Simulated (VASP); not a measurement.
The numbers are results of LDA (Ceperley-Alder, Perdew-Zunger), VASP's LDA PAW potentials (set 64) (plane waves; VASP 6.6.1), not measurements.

VASP input:

INCAR:
```
SYSTEM = Co
PREC = Accurate; ENCUT = 400; LREAL = .False.
LASPH = .True.
EDIFF = 1E-7; NELM = 100; ALGO = Normal
LMAXMIX = 4
ISMEAR = -5
ISPIN = 2
ISIF = 2
LWAVE = .False.; LCHARG = .True.; LORBIT = 11
NEDOS = 601
```

**KPOINTS**
```
kpoints
0
G
19 19 11
0 0 0
```

File POSCAR:
```
Co
1
    2.4245294937    -0.0000000000     0.0000000000
   -1.2122647468     2.0997043239    -0.0000000000
   -0.0000000000     0.0000000000     3.9083913856
Co
2
Direct
  0.3333330000   0.6666670000   0.2500000000
  0.6666670000   0.3333330000   0.7500000000
```

POTCAR, in this order: Co (LDA.64 set). Program: vasp_std. The INCAR's line for the spin-polarised start is left out here.

The resulting files:

**OUTCAR**
```
 ion  position               nearest neighbor table
   1  0.333  0.667  0.250-   2 2.40   2 2.40   2 2.40   2 2.40   2 2.40   2 2.40
   2  0.667  0.333  0.750-   1 2.40   1 2.40   1 2.40   1 2.40   1 2.40   1 2.40
  LATTYP: Found a hexagonal cell.
 ALAT       =     2.4245294937
 C/A-ratio  =     1.6120205573
 Subroutine PRICEL returns:
 Original cell was already a primitive cell.
 Subroutine GETGRP returns: Found 24 space group operations
The static configuration has the point symmetry D_3d.
 The point group associated with its full space group is D_6h.
The dynamic configuration has the point symmetry D_3d.
The overall configuration has the point symmetry D_3d.
 Subroutine INISYM returns: Found 24 space group operations
 Subroutine IBZKPT returns following result:
 Found    240 irreducible k-points:

 Following reciprocal coordinates:
            Coordinates               Weight
  0.000000  0.000000  0.000000      1.000000
  0.052632 -0.000000  0.000000      6.000000
  0.105263 -0.000000  0.000000      6.000000
  0.157895 -0.000000  0.000000      6.000000
  0.210526 -0.000000  0.000000      6.000000
  0.263158 -0.000000  0.000000      6.000000
  0.315789 -0.000000  0.000000      6.000000
  0.368421 -0.000000  0.000000      6.000000
  0.421053 -0.000000  0.000000      6.000000
  0.473684 -0.000000  0.000000      6.000000
  0.052632  0.052632  0.000000      6.000000
  0.105263  0.052632  0.000000     12.000000
  0.157895  0.052632  0.000000     12.000000
  0.210526  0.052632  0.000000     12.000000
  0.263158  0.052632  0.000000     12.000000
  0.315789  0.052632  0.000000     12.000000
  0.368421  0.052632  0.000000     12.000000
  0.421053  0.052632  0.000000     12.000000
  0.473684  0.052632  0.000000      6.000000
  0.105263  0.105263  0.000000      6.000000
  0.157895  0.105263  0.000000     12.000000
  0.210526  0.105263  0.000000     12.000000
  0.263158  0.105263  0.000000     12.000000
  0.315789  0.105263  0.000000     12.000000
  0.368421  0.105263  0.000000     12.000000
  0.421053  0.105263  0.000000     12.000000
  0.157895  0.157895  0.000000      6.000000
  0.210526  0.157895  0.000000     12.000000
  0.263158  0.157895  0.000000     12.000000
  0.315789  0.157895  0.000000     12.000000
  0.368421  0.157895  0.000000     12.000000
  0.421053  0.157895  0.000000      6.000000
  0.210526  0.210526  0.000000      6.000000
  0.263158  0.210526  0.000000     12.000000
  0.315789  0.210526  0.000000     12.000000
  0.368421  0.210526  0.000000     12.000000
  0.263158  0.263158  0.000000      6.000000
  0.315789  0.263158  0.000000     12.000000
  0.368421  0.263158  0.000000      6.000000
  0.315789  0.315789  0.000000      6.000000
   k-points           NKPTS =    240   k-points in BZ     NKDIM =    240   number of bands    NBANDS=     15
   number of dos      NEDOS =    601   number of ions     NIONS =      2
   total plane-waves  NPLWV =   7168
   dimension x,y,z NGX =    16 NGY =   16 NGZ =   28
   dimension x,y,z NGXF=    32 NGYF=   32 NGZF=   56
   ions per type =               2
   PREC   = accura    normal or accurate (medium, high low for compatibility)
   ISTART =      0    job   : 0-new  1-cont  2-samecut
   ICHARG =      2    charge: 1-file 2-atom 10-const
   ISPIN  =      2    spin polarized calculation?
   LNONCOLLINEAR =      F non collinear calculations
   LSORBIT =      F    spin-orbit coupling
   INIWAV =      1    electr: 0-lowe 1-rand  2-diag
   ENCUT  =  400.0 eV  29.40 Ry    5.42 a.u.   3.95  3.95  6.37*2*pi/ulx,y,z
   NELM   =    100;   NELMIN=  2; NELMDL= -5     # of ELM steps
   EDIFF  = 0.1E-06   stopping-criterion for ELM
...
```

OSZICAR:
```
       N       E                     dE             d eps       ncg     rms          rms(c)
DAV:   1     0.687487406978E+02    0.68749E+02   -0.70187E+03 14728   0.135E+03
DAV:   2    -0.167444459589E+02   -0.85493E+02   -0.78868E+02 14428   0.242E+02
DAV:   3    -0.186290156077E+02   -0.18846E+01   -0.18428E+01 17578   0.505E+01
DAV:   4    -0.186604493703E+02   -0.31434E-01   -0.31428E-01 20730   0.492E+00
DAV:   5    -0.186607048259E+02   -0.25546E-03   -0.25590E-03 17949   0.421E-01    0.164E+01
DAV:   6    -0.166342877458E+02    0.20264E+01   -0.12982E+01 15828   0.767E+01    0.748E+00
DAV:   7    -0.162893701048E+02    0.34492E+00   -0.17319E+00 16430   0.266E+01    0.396E+00
DAV:   8    -0.162706613995E+02    0.18709E-01   -0.16287E-02 21129   0.150E+00    0.210E+00
DAV:   9    -0.162546542203E+02    0.16007E-01   -0.27293E-03 22853   0.838E-01    0.728E-01
DAV:  10    -0.162553610038E+02   -0.70678E-03   -0.47201E-04 19806   0.353E-01    0.369E-01
DAV:  11    -0.162552307645E+02    0.13024E-03   -0.20839E-04 20518   0.234E-01    0.451E-02
DAV:  12    -0.162552044382E+02    0.26326E-04   -0.17217E-05 18264   0.459E-02    0.192E-02
DAV:  13    -0.162551990082E+02    0.54301E-05   -0.15777E-06 21061   0.171E-02    0.150E-02
DAV:  14    -0.162552084948E+02   -0.94866E-05   -0.62958E-07 13715   0.139E-02    0.122E-03
DAV:  15    -0.162552094039E+02   -0.90916E-06   -0.36417E-08  8439   0.246E-03    0.158E-03
DAV:  16    -0.162552086329E+02    0.77098E-06   -0.10984E-08  8089   0.195E-03    0.287E-04
DAV:  17    -0.162552087315E+02   -0.98581E-07   -0.17938E-09  8033   0.528E-04
   1 F= -.16255209E+02 E0= -.16255209E+02  d E =0.000000E+00  mag=     2.9528
```

**OUTCAR**
```
------------------------ aborting loop because EDIFF is reached ----------------------------------------
  FORCE on cell =-STRESS in cart. coord.  units (eV):
  Direction    XX          YY          ZZ          XY          YZ          ZX
  --------------------------------------------------------------------------------------
  Total       -0.0051934     -0.0051934     -0.0545595     -0.0000000      0.0000000      0.0000000
  in kB       -0.4181945     -0.4181946     -4.3933638     -0.0000000      0.0000000      0.0000000
  external PRESSURE =      -1.7432510 kB  Pullay stress =       0.0000000 kB
  volume of cell :       19.90
      direct lattice vectors                 reciprocal lattice vectors
     2.424529494  0.000000000  0.000000000     0.412451159  0.238128766  0.000000000
    -1.212264747  2.099704324  0.000000000     0.000000000  0.476257532  0.000000000
     0.000000000  0.000000000  3.908391386     0.000000000  0.000000000  0.255859739
 POSITION                                       TOTAL-FORCE (eV/Angst)
 -----------------------------------------------------------------------------------
     -0.00000      1.39980      0.97710         0.000000     -0.000000      0.000000
      1.21227      0.69990      2.93129        -0.000000      0.000000      0.000000
 -----------------------------------------------------------------------------------
    total drift:                               -0.000016      0.000009     -0.000041
  FREE ENERGIE OF THE ION-ELECTRON SYSTEM (eV)
  ---------------------------------------------------
  free  energy   TOTEN  =       -16.2552087315 eV

  energy  without entropy=      -16.2552087315  energy(sigma->0) =      -16.25520873

 total charge

# of ion       s       p       d       tot
------------------------------------------
    1        0.526   0.595   7.340   8.462
    2        0.526   0.595   7.340   8.462
--------------------------------------------------
tot          1.052   1.191  14.681  16.923

 magnetization (x)

# of ion       s       p       d       tot
------------------------------------------
    1       -0.014  -0.041   1.524   1.469
    2       -0.014  -0.041   1.524   1.469
--------------------------------------------------
tot         -0.027  -0.082   3.048   2.939
```
(Selected blocks of OUTCAR.)

The run has a spin-polarised start. For a metal the tetrahedron method with Blöchl corrections gives inexact stress and forces.

The structure comes from a computed database's Co entry (P6_3/mmc); how it stands against other phases isn't given here. It was relaxed first, which changed the volume by -7 %.
